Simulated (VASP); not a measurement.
Input:

```xyz
64
Lattice="8.7583 0.0000 0.0000 0.0000 8.7583 0.0000 0.0000 0.0000 8.7583" Properties=species:S:1:pos:R:3 pbc="T T T"
Si     4.3792     0.0000     0.0000
Si     6.5687     2.1896     0.0000
Si     6.5687     0.0000     2.1896
Si     0.0000     0.0000     0.0000
Si     2.1896     2.1896     0.0000
Si     4.3792     4.3792     0.0000
Si     6.5687     6.5687     0.0000
Si     2.1896     0.0000     2.1896
Si     4.3548     2.1463     2.2325
Si     6.5578     4.3670     2.2048
Si     4.3792     0.0000     4.3792
Si     6.5958     2.1707     4.4272
Si     6.5687     0.0000     6.5687
Si     0.0000     4.3792     0.0000
Si     2.1896     6.5687     0.0000
Si     0.0000     2.1896     2.1896
Si     2.1584     4.4017     2.2014
Si     4.3876     6.5792     2.1702
Si     0.0000     0.0000     4.3792
Si     2.2295     2.1816     4.3844
Si     6.5228     6.5518     4.3726
Si     2.1896     0.0000     6.5687
Si     4.3977     2.1475     6.5694
Si     6.5377     4.4154     6.5640
Si     0.0000     6.5687     2.1896
Si     0.0000     4.3792     4.3792
Si     2.2081     6.6087     4.3618
Si     0.0000     2.1896     6.5687
Si     2.2347     4.3478     6.6146
Si     4.4150     6.5590     6.6123
Si     0.0000     6.5687     6.5687
C      5.4740     1.0948     1.0948
C      7.6635     3.2844     1.0948
C      7.6635     1.0948     3.2844
C      1.0948     1.0948     1.0948
C      3.2844     3.2844     1.0948
C      5.4740     5.4740     1.0948
C      7.6635     7.6635     1.0948
C      3.2844     1.0948     3.2844
C      5.4786     3.3313     3.3243
C      7.6635     5.4740     3.2844
C      5.4740     1.0948     5.4740
C      7.6635     3.2844     5.4740
C      7.6635     1.0948     7.6635
C      1.0948     5.4740     1.0948
C      3.2844     7.6635     1.0948
C      1.0948     3.2844     3.2844
C      3.2950     5.4931     3.2884
C      5.4740     7.6635     3.2844
C      1.0948     1.0948     5.4740
C      3.2966     3.3314     5.4906
C      5.4501     5.4328     5.4914
C      7.6635     7.6635     5.4740
C      3.2844     1.0948     7.6635
C      5.4740     3.2844     7.6635
C      7.6635     5.4740     7.6635
C      1.0948     7.6635     3.2844
C      1.0948     5.4740     5.4740
C      3.2844     7.6635     5.4740
C      1.0948     3.2844     7.6635
C      3.2844     5.4740     7.6635
C      5.4740     7.6635     7.6635
C      1.0948     7.6635     7.6635
Ti     4.3738     4.3515     4.4179
```
Cell charge +2.

The numbers are results of PBE GGA, VASP's PBE PAW potentials (set 64) (plane waves; VASP), not measurements. Settings: PREC = Normal, LREAL = Auto, ISYM = 0, NELECT = 254.0, EDIFF = 1E-5, 400 eV cut-off, 1×1×1 Γ-centred mesh, Gaussian smearing of 0.050 eV, potentials Si C Ti.

The cell is charged, with a uniform compensating background. The supercell is sampled at Γ alone, which is coarse: total energies, pressure and levels can be off, energies of defects by several tenths of an eV.

Task: The ions are relaxed. Predict the relaxed structure.

Result: 
```xyz
64
Lattice="8.7583 0.0000 0.0000 0.0000 8.7583 0.0000 0.0000 0.0000 8.7583" Properties=species:S:1:pos:R:3 pbc="T T T"
Si     4.3815     8.7528     0.0081
Si     6.5760     2.1823     0.0095
Si     6.5761     8.7552     2.1956
Si     0.0053     8.7533     0.0094
Si     2.1922     2.1822     0.0057
Si     4.3859     4.3736     0.0070
Si     6.5762     6.5665     0.0063
Si     2.1914     8.7520     2.1946
Si     4.3828     2.1731     2.1826
Si     6.5861     4.3760     2.1833
Si     4.3853     8.7548     4.3891
Si     6.5863     2.1718     4.3873
Si     6.5759     8.7533     6.5804
Si     0.0052     4.3766     0.0082
Si     2.1919     6.5668     0.0094
Si     0.0024     2.1818     2.1952
Si     2.1806     4.3754     2.1838
Si     4.3829     6.5777     2.1854
Si     0.0048     8.7536     4.3858
Si     2.1799     2.1730     4.3861
Si     6.5864     6.5788     4.3872
Si     2.1922     8.7553     6.5796
Si     4.3838     2.1728     6.5900
Si     6.5875     4.3744     6.5900
Si     0.0066     6.5672     2.1944
Si     0.0041     4.3721     4.3889
Si     2.1800     6.5773     4.3862
Si     0.0052     2.1815     6.5799
Si     2.1797     4.3752     6.5882
Si     4.3831     6.5778     6.5875
Si     0.0031     6.5665     6.5807
C      5.4704     1.0880     1.0849
C      7.6703     3.2882     1.0851
C      7.6722     1.0860     3.2866
C      1.0896     1.0979     1.0934
C      3.2778     3.2881     1.0920
C      5.4714     5.4817     1.0936
C      7.6613     7.6697     1.0933
C      3.2780     1.0996     3.2819
C      5.5470     3.2116     3.2126
C      7.6599     5.4811     3.2824
C      5.4727     1.0979     5.4777
C      7.6616     3.2852     5.4773
C      7.6629     1.0956     7.6685
C      1.0822     5.4771     1.0855
C      3.2818     7.6764     1.0864
C      1.0887     3.2869     3.2813
C      3.2133     5.5444     3.2179
C      5.4716     7.6700     3.2832
C      1.0811     1.0887     5.4750
C      3.2099     3.2123     5.5495
C      5.5475     5.5483     5.5498
C      7.6702     7.6785     5.4760
C      3.2827     1.0864     7.6761
C      5.4736     3.2864     7.6657
C      7.6727     5.4762     7.6769
C      1.0818     7.6771     3.2857
C      1.0885     5.4808     5.4756
C      3.2776     7.6694     5.4750
C      1.0809     3.2876     7.6736
C      3.2782     5.4805     7.6621
C      5.4704     7.6771     7.6735
C      1.0898     7.6698     7.6660
Ti     4.3835     4.3758     4.3856
```
Cell charge +2.

Task: How much energy does the relaxation gain?

Result: The energy (σ→0) changes by -26.4 meV/atom, in 16 ionic steps.

The cell is a supercell with a defect, built from SiC (zinc blende): Ti_Si, charge +2. The run is not spin-polarised, so no state with unpaired spins was tried.
